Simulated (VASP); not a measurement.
Calculation: LDA (Ceperley-Alder, Perdew-Zunger), VASP's LDA PAW potentials (set 64) (plane waves; VASP 6.6.1).

VASP ran on this input.

### KPOINTS
```
K-points
0
gamma
  11 11 6
```

### POSCAR
```
Tl
1
    1.7300000000    -2.9964480000     0.0000000000
    1.7300000000     2.9964480000     0.0000000000
    0.0000000000     0.0000000000     5.5200000000
Tl
2
Direct
  0.3333330000   0.6666670000   0.2500000000
  0.6666670000   0.3333330000   0.7500000000
```

### INCAR
```
# general
SYSTEM  = Tl
PREC    = Accurate
ENCUT   = 400
LREAL   = .False.
LASPH   = .True.

# electronic loop
EDIFF   = 1E-6
NELM    = 100
ALGO    = Normal
LMAXMIX = 4

# smearing
ISMEAR  = 1
SIGMA   = 0.1

# ions
IBRION  = 2
NSW     = 60
ISIF    = 3
EDIFFG  = -0.01

# output
LWAVE   = .False.
LCHARG  = .False.
```

POTCAR, in this order: Tl_d (LDA.64 set). Program: vasp_std.

Output

OSZICAR:
```
       N       E                     dE             d eps       ncg     rms          rms(c)
DAV:   1     0.107164181971E+03    0.10716E+03   -0.12651E+04  2216   0.118E+03
DAV:   2    -0.413383250627E+01   -0.11130E+03   -0.10986E+03  2398   0.260E+02
DAV:   3    -0.591323242002E+01   -0.17794E+01   -0.17642E+01  2541   0.296E+01
DAV:   4    -0.592455510158E+01   -0.11323E-01   -0.11308E-01  2470   0.240E+00
DAV:   5    -0.592467616683E+01   -0.12107E-03   -0.12106E-03  2520   0.258E-01    0.311E+00
DAV:   6    -0.587020941369E+01    0.54467E-01   -0.10422E-01  2304   0.272E+00    0.217E+00
DAV:   7    -0.585998929667E+01    0.10220E-01   -0.41750E-02  2249   0.168E+00    0.745E-01
DAV:   8    -0.585903788151E+01    0.95142E-03   -0.30413E-03  2279   0.477E-01    0.363E-02
DAV:   9    -0.585904007810E+01   -0.21966E-05   -0.12551E-05  2669   0.338E-02    0.709E-03
DAV:  10    -0.585903995299E+01    0.12511E-06   -0.10379E-06  1371   0.925E-03
   1 F= -.58590400E+01 E0= -.58585845E+01  d E =-.585904E+01
       N       E                     dE             d eps       ncg     rms          rms(c)
DAV:   1    -0.654535846414E+01   -0.68632E+00   -0.12120E+01  2182   0.314E+01    0.449E+00
DAV:   2    -0.594607494993E+01    0.59928E+00   -0.14161E+00  2179   0.108E+01    0.142E+00
DAV:   3    -0.587726154296E+01    0.68813E-01   -0.26186E-01  2184   0.467E+00    0.103E+00
DAV:   4    -0.587502507662E+01    0.22365E-02   -0.13527E-02  2242   0.694E-01    0.826E-02
DAV:   5    -0.587469851509E+01    0.32656E-03   -0.19058E-03  2347   0.385E-01    0.873E-02
DAV:   6    -0.587471871071E+01   -0.20196E-04   -0.32696E-05  2268   0.402E-02    0.938E-03
DAV:   7    -0.587471789141E+01    0.81930E-06   -0.66938E-06  2327   0.221E-02
   2 F= -.58747179E+01 E0= -.58742627E+01  d E =-.156779E-01
       N       E                     dE             d eps       ncg     rms          rms(c)
DAV:   1    -0.587535359473E+01   -0.63488E-03   -0.11519E-02  2194   0.992E-01    0.142E-01
DAV:   2    -0.587479773449E+01    0.55586E-03   -0.12190E-03  2184   0.305E-01    0.461E-02
DAV:   3    -0.587472669831E+01    0.71036E-04   -0.24910E-04  2203   0.142E-01    0.354E-02
DAV:   4    -0.587472428850E+01    0.24098E-05   -0.12422E-05  2244   0.210E-02    0.505E-03
DAV:   5    -0.587472374352E+01    0.54498E-06   -0.38230E-06  1737   0.172E-02
   3 F= -.58747237E+01 E0= -.58742714E+01  d E =-.156838E-01
       N       E                     dE             d eps       ncg     rms          rms(c)
DAV:   1    -0.588180936871E+01   -0.70851E-02   -0.24766E-01  2275   0.390E+00    0.345E-01
DAV:   2    -0.587755798491E+01    0.42514E-02   -0.35053E-03  2223   0.593E-01    0.196E-01
DAV:   3    -0.587565076828E+01    0.19072E-02   -0.34171E-03  2292   0.561E-01    0.493E-02
DAV:   4    -0.587565434112E+01   -0.35728E-05   -0.24324E-04  2281   0.129E-01    0.118E-02
DAV:   5    -0.587565303418E+01    0.13069E-05   -0.94135E-06  2398   0.304E-02    0.568E-03
DAV:   6    -0.587565271672E+01    0.31746E-06   -0.96830E-07  1246   0.905E-03
   4 F= -.58756527E+01 E0= -.58754814E+01  d E =-.928973E-03
       N       E                     dE             d eps       ncg     rms          rms(c)
DAV:   1    -0.588224541190E+01   -0.65924E-02   -0.24912E-01  2267   0.391E+00    0.344E-01
DAV:   2    -0.587803458049E+01    0.42108E-02   -0.35413E-03  2224   0.595E-01    0.197E-01
DAV:   3    -0.587612334138E+01    0.19112E-02   -0.34247E-03  2304   0.561E-01    0.496E-02
DAV:   4    -0.587612580766E+01   -0.24663E-05   -0.24531E-04  2286   0.129E-01    0.117E-02
DAV:   5    -0.587612462610E+01    0.11816E-05   -0.92222E-06  2387   0.299E-02    0.573E-03
DAV:   6    -0.587612434508E+01    0.28102E-06   -0.92304E-07  1248   0.885E-03
   5 F= -.58761243E+01 E0= -.58761914E+01  d E =-.140060E-02
       N       E                     dE             d eps       ncg     rms          rms(c)
DAV:   1    -0.587672090294E+01   -0.59628E-03   -0.23315E-02  2267   0.120E+00    0.105E-01
DAV:   2    -0.587632935847E+01    0.39154E-03   -0.33133E-04  2234   0.184E-01    0.601E-02
DAV:   3    -0.587615061767E+01    0.17874E-03   -0.32216E-04  2281   0.173E-01    0.155E-02
DAV:   4    -0.587615080528E+01   -0.18762E-06   -0.23704E-05  2286   0.402E-02    0.359E-03
DAV:   5    -0.587615067589E+01    0.12939E-06   -0.92096E-07  1314   0.967E-03
   6 F= -.58761507E+01 E0= -.58762770E+01  d E =-.142693E-02
       N       E                     dE             d eps       ncg     rms          rms(c)
DAV:   1    -0.587616816087E+01   -0.17356E-04   -0.70989E-04  2266   0.209E-01    0.187E-02
DAV:   2    -0.587615595340E+01    0.12207E-04   -0.10344E-05  2230   0.324E-02    0.106E-02
DAV:   3    -0.587615036011E+01    0.55933E-05   -0.10035E-05  2290   0.305E-02    0.277E-03
DAV:   4    -0.587615035761E+01    0.24993E-08   -0.71257E-07  1137   0.713E-03
   7 F= -.58761504E+01 E0= -.58762666E+01  d E =-.142661E-02
       N       E                     dE             d eps       ncg     rms          rms(c)
DAV:   1    -0.587911769347E+01   -0.29673E-02   -0.54489E-02  2191   0.216E+00    0.308E-01
DAV:   2    -0.587653223495E+01    0.25855E-02   -0.56250E-03  2180   0.654E-01    0.100E-01
DAV:   3    -0.587619613746E+01    0.33610E-03   -0.11594E-03  2198   0.307E-01    0.775E-02
DAV:   4    -0.587618378878E+01    0.12349E-04   -0.56187E-05  2223   0.455E-02    0.990E-03
DAV:   5    -0.587618131001E+01    0.24788E-05   -0.18316E-05  2280   0.376E-02    0.554E-03
DAV:   6    -0.587618112145E+01    0.18856E-06   -0.64892E-07  1102   0.719E-03
   8 F= -.58761811E+01 E0= -.58763091E+01  d E =-.307638E-04
```

**OUTCAR**
```
------------------------ aborting loop because EDIFF is reached ----------------------------------------
  FORCE on cell =-STRESS in cart. coord.  units (eV):
  Direction    XX          YY          ZZ          XY          YZ          ZX
  --------------------------------------------------------------------------------------
  Total       -0.0181818     -0.0181818     -0.0134278      0.0000000      0.0000000      0.0000000
  in kB       -0.5336727     -0.5336727     -0.3941317      0.0000000      0.0000000      0.0000000
  external PRESSURE =      -0.4871590 kB  Pullay stress =       0.0000000 kB
  volume of cell :       54.59
      direct lattice vectors                 reciprocal lattice vectors
     1.693263401 -2.932818337  0.000000000     0.295287786 -0.170484477 -0.000000000
     1.693263401  2.932818337 -0.000000000     0.295287786  0.170484477 -0.000000000
     0.000000000  0.000000000  5.495836802     0.000000000  0.000000000  0.181955912
 POSITION                                       TOTAL-FORCE (eV/Angst)
 -----------------------------------------------------------------------------------
      1.69326      0.97761      1.37396         0.000000     -0.000000      0.000000
      1.69326     -0.97761      4.12188        -0.000000      0.000000      0.000000
 -----------------------------------------------------------------------------------
    total drift:                               -0.000009      0.000446      0.000009
  FREE ENERGIE OF THE ION-ELECTRON SYSTEM (eV)
  ---------------------------------------------------
  free  energy   TOTEN  =        -5.8761811214 eV

  energy  without entropy=       -5.8765649386  energy(sigma->0) =       -5.87630906

 reached required accuracy - stopping structural energy minimisation
```
(Selected blocks of OUTCAR.)

### CONTCAR
```
Tl
   1.00000000000000
     1.6932634007686038   -2.9328183371098149    0.0000000000000000
     1.6932634007686038    2.9328183371098149   -0.0000000000000000
     0.0000000000000000    0.0000000000000000    5.4958368020520307
  Tl
     2
Direct
     0.3333330000000032    0.6666669999999968    0.2500000000000000
     0.6666669999999968    0.3333330000000032    0.7500000000000000
```

### OUTCAR
```
 val. band max:        6.7088008156   @ k =   0.3636   0.0909   0.3333

 cond. band min:       6.8278939925   @ k =   0.3636   0.2727   0.3333


 Fermi energy:         6.7575085703

 k-point     1 :       0.0000    0.0000    0.0000
  band No.  band energies     occupation
      1      -5.0847      2.00000
      2      -4.8186      2.00000
      3      -4.7815      2.00000
      4      -4.7815      2.00000
      5      -4.7230      2.00000
      6      -4.7230      2.00000
      7      -4.6232      2.00000
      8      -4.6232      2.00000
      9      -4.2630      2.00000
     10      -4.2630      2.00000
     11      -3.5999      2.00000
     12       1.5396      2.00000
     13       3.6934      2.00000
     14      15.2138      0.00000
     15      15.2139      0.00000
     16      17.3257      0.00000
     17      17.3695      0.00000

 k-point     2 :       0.0909   -0.0000    0.0000
  band No.  band energies     occupation
      1      -5.0502      2.00000
      2      -4.8457      2.00000
      3      -4.7472      2.00000
      4      -4.7403      2.00000
      5      -4.7255      2.00000
      6      -4.6845      2.00000
      7      -4.6481      2.00000
      8      -4.6415      2.00000
      9      -4.3043      2.00000
     10      -4.2559      2.00000
     11      -3.4339      2.00000
     12       1.6415      2.00000
     13       3.9122      2.00000
     14      13.4565      0.00000
     15      14.4701      0.00000
     16      16.0737      0.00000
     17      17.7646      0.00000

 k-point     3 :       0.1818   -0.0000    0.0000
  band No.  band energies     occupation
      1      -5.0221      2.00000
      2      -4.8476      2.00000
      3      -4.7600      2.00000
      4      -4.7231      2.00000
      5      -4.6870      2.00000
      6      -4.6477      2.00000
      7      -4.6281      2.00000
      8      -4.5789      2.00000
      9      -4.3994      2.00000
     10      -4.2407      2.00000
     11      -2.9201      2.00000
...
```

Energy and stress use the plane-wave basis of the starting cell. Unless said otherwise, spin-orbit coupling is left out, though it shifts the bands of the heavy elements here.

The compound is Tl in the hcp structure. This run relaxes it. Symmetry was kept, so distortions that lower it aren't found.
